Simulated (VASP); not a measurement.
Method: LDA (Ceperley-Alder, Perdew-Zunger), VASP's LDA PAW potentials (set 64) (plane waves; VASP).

The input files of a VASP run:

**KPOINTS**
```
k-points along high-symmetry lines
15
Line-mode
Reciprocal
  0.000000   0.000000   0.000000 ! GAMMA
  0.500000   0.000000   0.500000 ! X

  0.500000   0.000000   0.500000 ! X
  0.625000   0.250000   0.625000 ! U

  0.375000   0.375000   0.750000 ! K
  0.000000   0.000000   0.000000 ! GAMMA

  0.000000   0.000000   0.000000 ! GAMMA
  0.500000   0.500000   0.500000 ! L

  0.500000   0.500000   0.500000 ! L
  0.500000   0.250000   0.750000 ! W

  0.500000   0.250000   0.750000 ! W
  0.500000   0.000000   0.500000 ! X
```

### POSCAR
```
In2Pt
1.0
  0.0000000000   3.1592042366   3.1592042366
  3.1592042366   0.0000000000   3.1592042366
  3.1592042366   3.1592042366   0.0000000000
In Pt
2 1
direct
  0.2500000000   0.2500000000   0.2500000000
  0.7500000000   0.7500000000   0.7500000000
  0.0000000000   0.0000000000   0.0000000000
```

INCAR:
```
SYSTEM = In2Pt
PREC = Accurate; ENCUT = 400; LREAL = F
LASPH = T; ICHARG = 11
EDIFF = 1E-7; NELM = 100; ALGO = Normal
LMAXMIX = 6
ISMEAR = 0; SIGMA = 0.05
LWAVE = F; LCHARG = F; LORBIT = 11
```

POTCAR, in this order: In_d Pt (LDA.64 set). Program: vasp_std. Read from the step before: CHGCAR.

Output

File OSZICAR:
```
       N       E                     dE             d eps       ncg     rms          rms(c)
DAV:   1     0.301833636479E+03    0.30183E+03   -0.15464E+04  4008   0.191E+03
DAV:   2     0.102120736851E+02   -0.29162E+03   -0.28085E+03  4236   0.440E+02
DAV:   3    -0.150377775191E+02   -0.25250E+02   -0.24702E+02  4746   0.153E+02
DAV:   4    -0.157556203294E+02   -0.71784E+00   -0.71665E+00  4908   0.269E+01
DAV:   5    -0.157923278703E+02   -0.36708E-01   -0.36705E-01  6114   0.501E+00
DAV:   6    -0.157928592110E+02   -0.53134E-03   -0.53133E-03  5194   0.566E-01
DAV:   7    -0.157928780691E+02   -0.18858E-04   -0.18859E-04  6110   0.111E-01
DAV:   8    -0.157928784094E+02   -0.34030E-06   -0.34052E-06  5238   0.155E-02
DAV:   9    -0.157928784211E+02   -0.11679E-07   -0.11823E-07  3872   0.310E-03
   1 F= -.15792878E+02 E0= -.15792459E+02  d E =-.837949E-03
```

OUTCAR:
```
 val. band max:        9.2026887271   @ k =   0.1339   0.1339   0.2679

 cond. band min:       9.2463316195   @ k =   0.5000   0.4464   0.5536



 k-point     1 :       0.0000    0.0000    0.0000
  band No.  band energies     occupation
      1      -6.1346      2.00000
      2      -6.1346      2.00000
      3      -5.9325      2.00000
      4      -5.9325      2.00000
      5      -5.9325      2.00000
      6      -5.5821      2.00000
      7      -5.5821      2.00000
      8      -5.5821      2.00000
      9      -5.3282      2.00000
     10      -5.3282      2.00000
     11      -1.5385      2.00000
     12       4.2571      2.00000
     13       4.2571      2.00000
     14       4.2571      2.00000
     15       5.7092      2.00000
     16       5.7092      2.00000
     17       9.6381      0.00000
     18      13.1281      0.00000
     19      13.1281      0.00000
     20      13.1290      0.00000
     21      13.4680      0.00000
     22      13.4680      0.00000

 k-point     2 :       0.0357    0.0000    0.0357
  band No.  band energies     occupation
      1      -6.1337      2.00000
      2      -6.1290      2.00000
      3      -5.9341      2.00000
      4      -5.9305      2.00000
      5      -5.9305      2.00000
      6      -5.5838      2.00000
      7      -5.5838      2.00000
      8      -5.5817      2.00000
      9      -5.3355      2.00000
     10      -5.3284      2.00000
     11      -1.5163      2.00000
     12       4.2335      2.00000
     13       4.2636      2.00000
     14       4.2636      2.00000
     15       5.6998      2.00000
     16       5.7086      2.00000
     17       9.6547      0.00000
     18      12.6565      0.00000
     19      12.6565      0.00000
     20      13.1516      0.00000
     21      13.1828      0.00000
     22      13.9125      0.00000

 k-point     3 :       0.0714    0.0000    0.0714
  band No.  band energies     occupation
      1      -6.1311      2.00000
      2      -6.1125      2.00000
...
```

The density is held fixed in this step, so its total energy and stress have no physical meaning. Unless said otherwise, spin-orbit coupling is left out, though it shifts the bands of the heavy elements here.

The structure comes from a computed database's In2Pt entry (Fm-3m); how it stands against other phases isn't given here. It was relaxed first.
